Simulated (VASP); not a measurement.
Given:

```
CELL_PARAMETERS angstrom
      2.28878    -3.96428     0.00000
      2.28878     3.96428     0.00000
      0.00000     0.00000     7.44532
ATOMIC_POSITIONS crystal
  Mg 0.66667 0.33333 0.49973
  Mg 0.33333 0.66667 0.99973
  Te 0.66667 0.33333 0.87627
  Te 0.33333 0.66667 0.37627
```

All values below come from r2SCAN meta-GGA, VASP's PBE PAW potentials (set 64) (plane waves; VASP). Run with 400 eV cut-off, 6×6×4 Γ-centred mesh, tetrahedra with Blöchl corrections, potentials Mg Te.

Unless said otherwise, spin-orbit coupling is left out, though it shifts the bands of the heavy elements here.

### Question
Give the energies of bands 3 to 11 at the high-symmetry points, in eV from the valence-band maximum.

### Answer

```csv
band,Γ,M,K,A,L,H
3,-3.27,-3.08,-2.52,-1.97,-3.17,-2.94
4,-0.50,-2.60,-2.52,-1.97,-3.17,-2.94
5,-0.50,-1.97,-2.39,-0.27,-0.90,-1.96
6,-0.01,-1.25,-1.42,-0.27,-0.90,-1.96
7,-0.01,-1.00,-1.42,-0.27,-0.89,-0.63
8,0.00,-0.45,-1.39,-0.27,-0.89,-0.63
9,3.15,3.62,3.90,4.07,3.70,4.44
10,3.56,4.40,6.32,4.07,3.70,4.44
11,5.78,4.70,6.32,6.04,4.76,5.54
```

The gap is direct, 3.15 eV, from the valence maximum at Γ to the conduction minimum at Γ.

The compound is MgTe in the wurtzite structure. It was relaxed first.
